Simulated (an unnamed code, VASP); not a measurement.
# TePtS in two plane-wave programs, part 2 of 3

Wanted: the spread between two codes on one cell, functional and k mesh. The cell is taken from a series of runs on this material, whose earlier steps may have relaxed, scaled, displaced or heated it; both programs get it as it stands.

VASP 6.6.1 and the unnamed code.

So far: Set-up; VASP: zone-centre phonons, LDA.

## 2. VASP: zone-centre phonons, LDA (continued)

Level of this step: LDA; plane waves and PAW (Pt, S, Te) (VASP).

Parts of OUTCAR (step 2):

```text
ion  position               nearest neighbor table
   1  0.000  0.000  0.335-   2 2.45   2 2.45   2 2.45   3 2.59   3 2.59   3 2.59
   2  0.333  0.667  0.374-   1 2.45   1 2.45   1 2.45
   3  0.667  0.333  0.288-   1 2.59   1 2.59   1 2.59

  LATTYP: Found a hexagonal cell.
 ALAT       =     3.7317378042
 C/A-ratio  =     8.0391500084

 Subroutine GETGRP returns: Found  6 space group operations
 (whereof  6 operations were pure point group operations)

The static configuration has the point symmetry C_3v.

 Found     19 irreducible k-points:

   k-points           NKPTS =     19   k-points in BZ     NKDIM =     19   number of bands    NBANDS=     17

   dimension x,y,z NGX =    28 NGY =   28 NGZ =  224
   dimension x,y,z NGXF=    56 NGYF=   56 NGZF=  448

   ENCUT  =  500.0 eV  36.75 Ry    6.06 a.u.   6.80  6.80 54.70*2*pi/ulx,y,z

   NELECT =      22.0000    total number of electrons

 k-points in reciprocal lattice and weights: Automatic mesh
   0.00000000  0.00000000  0.00000000       0.007
   0.08333333  0.00000000  0.00000000       0.042
   0.16666667  0.00000000  0.00000000       0.042
   0.25000000  0.00000000  0.00000000       0.042
   0.33333333  0.00000000  0.00000000       0.042
   0.41666667  0.00000000  0.00000000       0.042
   0.50000000  0.00000000  0.00000000       0.021
   0.08333333  0.08333333  0.00000000       0.042
   0.16666667  0.08333333  0.00000000       0.083
[...]
0.33333333  0.25000000  0.00000000       0.083
   0.33333333  0.33333333  0.00000000       0.014

 average (electrostatic) potential at core
       1 -77.8632       2 -95.1739       3 -98.6587

  Total        0.0133019      0.0133019     -0.0100018      0.0000000      0.0000000      0.0000000
  in kB        0.0589045      0.0589045     -0.0442911      0.0000000      0.0000000      0.0000000
  external PRESSURE =       0.0245060 kB  Pullay stress =       0.0000000 kB

  energy-cutoff  :      500.00
  volume of cell :      361.80
      direct lattice vectors                 reciprocal lattice vectors
     3.731737804  0.000000000  0.000000000     0.267971667  0.154713514 -0.000000000
    -1.865868902  3.231779739  0.000000000     0.000000000  0.309427028  0.000000000
     0.000000000  0.000000000 30.000000000     0.000000000 -0.000000000  0.033333333

 POSITION                                       TOTAL-FORCE (eV/Angst)
 -----------------------------------------------------------------------------------
      0.00000      0.00000     10.05412         0.000000      0.000000      0.013414
     -0.00000      2.15452     11.22025        -0.000000     -0.000000     -0.001626
      1.86587      1.07726      8.62563        -0.000000     -0.000000     -0.011788
 -----------------------------------------------------------------------------------
    total drift:                               -0.000000      0.000000      0.000130

 MACROSCOPIC STATIC DIELECTRIC TENSOR (including local field effects in DFT)
 ------------------------------------------------------
           4.850424     0.000000     0.000000
           0.000000     4.850424     0.000000
           0.000000     0.000000     1.198645
 ------------------------------------------------------

 PIEZOELECTRIC TENSOR (including local field effects)  for field in x, y, z        (C/m^2)
          XX          YY          ZZ          XY          YZ          ZX
  --------------------------------------------------------------------------------
  x     0.00000     0.00000     0.00000     0.08216     0.00000    -0.10933
  y     0.08216    -0.08216     0.00000     0.00000    -0.10933     0.00000
  z    -0.02752    -0.02752    -0.01925     0.00000    -0.00000     0.00000

 BORN EFFECTIVE CHARGES (including local field effects) (in |e|, cummulative output)
 ---------------------------------------------------------------------------------
 ion    1
    1     2.04456    -0.00000     0.00000
    2     0.00000     2.04456     0.00000
    3     0.00000    -0.00000    -0.04858
 ion    2
    1    -2.03991     0.00000     0.00000
    2     0.00000    -2.03991     0.00000
    3     0.00000     0.00000     0.00122
 ion    3
    1    -0.00465    -0.00000     0.00000
    2     0.00000    -0.00465     0.00000
    3     0.00000     0.00000     0.04736

 Eigenvectors and eigenvalues of the dynamical matrix
 ----------------------------------------------------

   1 f  =    9.016221 THz    56.650587 2PiTHz  300.748760 cm-1    37.288077 meV
             X         Y         Z           dx          dy          dz
      0.000000  0.000000 10.054118    -0.000000    0.000000    0.350997
     -0.000000  2.154520 11.220250    -0.000000    0.000000   -0.935719
      1.865869  1.077260  8.625631     0.000000   -0.000000    0.035088

   2 f  =    7.885442 THz    49.545694 2PiTHz  263.030037 cm-1    32.611554 meV
             X         Y         Z           dx          dy          dz
      0.000000  0.000000 10.054118     0.001709   -0.424028   -0.000000
     -0.000000  2.154520 11.220250    -0.003639    0.902800   -0.000000
      1.865869  1.077260  8.625631    -0.000289    0.071664    0.000000

   3 f  =    7.885442 THz    49.545694 2PiTHz  263.030037 cm-1    32.611554 meV
             X         Y         Z           dx          dy          dz
      0.000000  0.000000 10.054118    -0.424028   -0.001709    0.000000
     -0.000000  2.154520 11.220250     0.902800    0.003639    0.000000
      1.865869  1.077260  8.625631     0.071664    0.000289    0.000000

   4 f  =    5.644777 THz    35.467179 2PiTHz  188.289487 cm-1    23.344911 meV
             X         Y         Z           dx          dy          dz
      0.000000  0.000000 10.054118     0.000000   -0.000000   -0.571673
     -0.000000  2.154520 11.220250     0.000000   -0.000000   -0.184461
      1.865869  1.077260  8.625631    -0.000000    0.000000    0.799477

   5 f  =    5.293567 THz    33.260462 2PiTHz  176.574387 cm-1    21.892424 meV
             X         Y         Z           dx          dy          dz
      0.000000  0.000000 10.054118     0.001978   -0.519788    0.000000
     -0.000000  2.154520 11.220250     0.001170   -0.307405   -0.000000
      1.865869  1.077260  8.625631    -0.003033    0.797062   -0.000000

   6 f  =    5.293567 THz    33.260462 2PiTHz  176.574387 cm-1    21.892424 meV
             X         Y         Z           dx          dy          dz
      0.000000  0.000000 10.054118     0.519788    0.001978    0.000000
     -0.000000  2.154520 11.220250     0.307405    0.001170   -0.000000
      1.865869  1.077260  8.625631    -0.797062   -0.003033   -0.000000

   7 f/i=    0.000523 THz     0.003286 2PiTHz    0.017443 cm-1     0.002163 meV
             X         Y         Z           dx          dy          dz
      0.000000  0.000000 10.054118     0.000000    0.000000    0.741613
     -0.000000  2.154520 11.220250     0.000000    0.000000    0.300673
      1.865869  1.077260  8.625631     0.000000    0.000000    0.599671

   8 f/i=    0.000876 THz     0.005507 2PiTHz    0.029236 cm-1     0.003625 meV
             X         Y         Z           dx          dy          dz
      0.000000  0.000000 10.054118    -0.672351    0.312983    0.000000
     -0.000000  2.154520 11.220250    -0.272639    0.126915    0.000000
      1.865869  1.077260  8.625631    -0.543609    0.253053    0.000000

   9 f/i=    0.000876 THz     0.005507 2PiTHz    0.029236 cm-1     0.003625 meV
             X         Y         Z           dx          dy          dz
      0.000000  0.000000 10.054118    -0.312983   -0.672351    0.000000
     -0.000000  2.154520 11.220250    -0.126915   -0.272639    0.000000
      1.865869  1.077260  8.625631    -0.253053   -0.543609    0.000000

 MACROSCOPIC STATIC DIELECTRIC TENSOR IONIC CONTRIBUTION
 ------------------------------------------------------
           0.300028    -0.000000     0.000000
          -0.000000     0.300028     0.000000
           0.000000     0.000000     0.000110
 ------------------------------------------------------

 ELASTIC MODULI CONTR FROM IONIC RELAXATION (kBar)
 Direction    XX          YY          ZZ          XY          YZ          ZX
 --------------------------------------------------------------------------------
 XX        -185.8539   -100.3831   -160.5997      0.0000     77.1737     -0.0000
 YY        -100.3831   -185.8539   -160.5997     -0.0000    -77.1737      0.0000
 ZZ        -160.5997   -160.5997   -181.8690     -0.0000     -0.0000      0.0000
 XY           0.0000     -0.0000     -0.0000    -42.7354     -0.0000     71.3115
 YZ          77.1737    -77.1737     -0.0000     -0.0000   -143.5652      0.0000
 ZX          -0.0000      0.0000      0.0000     71.3115      0.0000   -122.1660
 --------------------------------------------------------------------------------

 PIEZOELECTRIC TENSOR IONIC CONTR  for field in x, y, z        (C/m^2)
          XX          YY          ZZ          XY          YZ          ZX
  --------------------------------------------------------------------------------
  x     0.00000    -0.00000    -0.00000    -0.04260    -0.00000     0.09769
  y    -0.04260     0.04260     0.00000     0.00000     0.10755    -0.00000
  z     0.00284     0.00284     0.00293    -0.00000     0.00000     0.00000
```

(Part 2 of 3 ends here.)

[Lines on the potential files, build, host, timing and source positions are cut from VASP's logs without a mark.]

[Logs are printed without paths, hosts, clocks, repeated set-up lines and the standing remarks that a program may print on its own settings, such as how far it seeks lower states.]

[Hosts, paths, dates, database ids (printed as entryN), source tags and the programs' standing remarks are cut or masked in the printed files.]

[VASP runs that did not converge can be left out without a line of their own.]
